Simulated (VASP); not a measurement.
```yaml
crystal:
  lattice:
    - [2.13387, -3.69596, 0.00000]
    - [2.13387, 3.69596, 0.00000]
    - [0.00000, 0.00000, 5.82244]
  atoms:
    - { symbol: Mn, position: [0.00000, 0.00000, 0.50000], spin: -3.4 }
    - { symbol: Mn, position: [0.00000, 0.00000, 0.00000], spin: -3.4 }
    - { symbol: Sb, position: [0.33333, 0.66667, 0.25000], spin: 0.1 }
    - { symbol: Sb, position: [0.66667, 0.33333, 0.75000], spin: 0.1 }
```

Level of theory: vdW-DF2, VASP's PBE PAW potentials (set 64) (plane waves; VASP). Numerical set-up: 520 eV cut-off, Gaussian smearing of 0.050 eV, potentials Mn_pv Sb.

Q: Give the spin-up energies of bands 9 to 22 at the high-symmetry points, in eV from the Fermi level.

A: 
```
band      Γ      M      K      A      L      H
----  -----  -----  -----  -----  -----  -----
9     -4.64  -4.63  -4.86  -1.77  -4.63  -3.89
10    -2.33  -2.61  -2.98  -1.77  -4.63  -3.89
11    -2.33  -2.38  -2.98  -1.57  -1.87  -3.70
12    -0.90  -2.09  -2.02  -1.57  -1.87  -3.70
13     0.09  -1.98  -2.02  -1.57  -1.39  -1.15
14     0.09  -1.88  -1.67  -1.57  -1.39  -1.15
15     0.25  -0.86  -0.26   0.57   0.33   0.35
16     0.25   0.41   0.55   0.57   0.33   0.35
17     0.42   0.60   0.55   0.57   0.74   0.72
18     0.42   0.63   0.61   0.57   0.74   0.72
19     1.37   0.76   1.19   0.60   0.79   0.90
20     1.37   1.30   1.19   0.60   0.79   0.90
21     2.23   1.42   1.42   2.63   1.78   1.26
22     2.25   1.43   1.42   2.63   1.78   1.26
```

Q: Give the spin-down energies of bands 9 to 22 at the high-symmetry points, in eV from the Fermi level.

A: 
```json
[
 {"band": "9", "Γ": "-5.02", "M": "-5.05", "K": "-5.21", "A": "-2.99", "L": "-4.88", "H": "-4.19"},
 {"band": "10", "Γ": "-3.54", "M": "-3.34", "K": "-3.78", "A": "-2.99", "L": "-4.88", "H": "-4.19"},
 {"band": "11", "Γ": "-3.54", "M": "-3.26", "K": "-3.78", "A": "-2.99", "L": "-2.95", "H": "-3.99"},
 {"band": "12", "Γ": "-2.90", "M": "-2.96", "K": "-2.92", "A": "-2.99", "L": "-2.95", "H": "-3.99"},
 {"band": "13", "Γ": "-2.66", "M": "-2.60", "K": "-2.92", "A": "-2.76", "L": "-2.69", "H": "-2.77"},
 {"band": "14", "Γ": "-2.66", "M": "-2.40", "K": "-2.49", "A": "-2.76", "L": "-2.69", "H": "-2.77"},
 {"band": "15", "Γ": "-2.37", "M": "-2.35", "K": "-2.22", "A": "-2.31", "L": "-2.24", "H": "-2.32"},
 {"band": "16", "Γ": "-2.37", "M": "-2.22", "K": "-2.22", "A": "-2.31", "L": "-2.24", "H": "-2.32"},
 {"band": "17", "Γ": "-1.66", "M": "-2.14", "K": "-1.76", "A": "-2.31", "L": "-2.07", "H": "-2.03"},
 {"band": "18", "Γ": "-1.66", "M": "-2.00", "K": "-1.76", "A": "-2.31", "L": "-2.07", "H": "-2.03"},
 {"band": "19", "Γ": "-0.36", "M": "-1.81", "K": "-1.68", "A": "-0.64", "L": "-1.98", "H": "-1.58"},
 {"band": "20", "Γ": "0.42", "M": "-1.66", "K": "-1.63", "A": "-0.64", "L": "-1.98", "H": "-1.58"},
 {"band": "21", "Γ": "0.42", "M": "-1.65", "K": "-0.54", "A": "1.55", "L": "0.19", "H": "-1.57"},
 {"band": "22", "Γ": "2.04", "M": "-0.94", "K": "-0.54", "A": "1.55", "L": "0.19", "H": "-1.57"}
]
```

It has no gap at this level: it comes out as a metal or semimetal.

The compound is MnSb in the NiAs type structure. It was relaxed first, which changed the volume by +7 %.
